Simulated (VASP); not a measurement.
Consider the following.

```
CELL_PARAMETERS angstrom
      0.00000     3.26504     3.26504
      3.26504     0.00000     3.26504
      3.26504     3.26504     0.00000
ATOMIC_POSITIONS crystal
  Mg 0.25000 0.25000 0.25000
  Mg 0.75000 0.75000 0.75000
  Si 0.00000 0.00000 0.00000
```

Level of theory: revPBE GGA, VASP's PBE PAW potentials (set 64) (plane waves; VASP 6.6.1). Run with 520 eV cut-off, 6×6×6 Γ-centred mesh, Gaussian smearing of 0.050 eV, potentials Mg Si.

Task: Give the stress tensor in GPa (positive for a compressed cell).

Result: 
```
-2.82   0.00   0.00
 0.00  -2.82   0.00
 0.00   0.00  -2.82
```
The pressure is its mean diagonal, -2.82 GPa.

The compound is Mg2Si in the antifluorite structure. This cell is one point of a volume scan, at 1.06 of the reference volume.
